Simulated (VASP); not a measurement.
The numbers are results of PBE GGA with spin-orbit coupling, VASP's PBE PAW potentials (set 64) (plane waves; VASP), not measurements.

A VASP calculation is set up with these files.

File KPOINTS:
```
Regular mesh
0
gamma
4 4 4
0 0 0
```

INCAR:
```
SYSTEM  =  Zn4S3Se
PREC  =  Accurate; ENCUT  =  400; LREAL  =  .FALSE.
LASPH  =  .TRUE.
EDIFF  =  1E-6; NELM  =  100; ALGO  =  Normal
LMAXMIX  =  4
ISMEAR  =  0; SIGMA  =  0.05
GGA  =  PE; GGA_COMPAT  =  .FALSE.
MAGMOM  =  24*0; LSORBIT  =  .TRUE.
LWAVE  =  .TRUE.; LCHARG  =  .FALSE.
```

**POSCAR**
```
Zn4S3Se
1
    5.5143424318     0.0000000000     0.0000000000
    0.0000000000     5.5143424318     0.0000000000
    0.0000000000     0.0000000000     5.5143424318
Zn S Se
4 3 1
Direct
  0.9934243868   0.0065756132   0.0065756132
  0.5065756132   0.4934243868   0.0065756132
  0.5065756132   0.0065756132   0.4934243868
  0.9934243868   0.4934243868   0.4934243868
  0.2500000000   0.2500000000   0.2500000000
  0.7500000000   0.7500000000   0.2500000000
  0.7500000000   0.2500000000   0.7500000000
  0.2500000000   0.7500000000   0.7500000000
```

POTCAR, in this order: Zn S Se (PBE.64 set). Program: vasp_ncl.

What will the output report for the number of irreducible k-points (NKPTS), largest plane-wave count, number of space-group operations, FFT grid (NGX, NGY, NGZ)?

```json
{
  "number of irreducible k-points (NKPTS)": "11",
  "largest_plane_wave_count": "6224",
  "number_of_space_group_operations": "24",
  "FFT grid (NGX, NGY, NGZ)": "36 × 36 × 36"
}
```
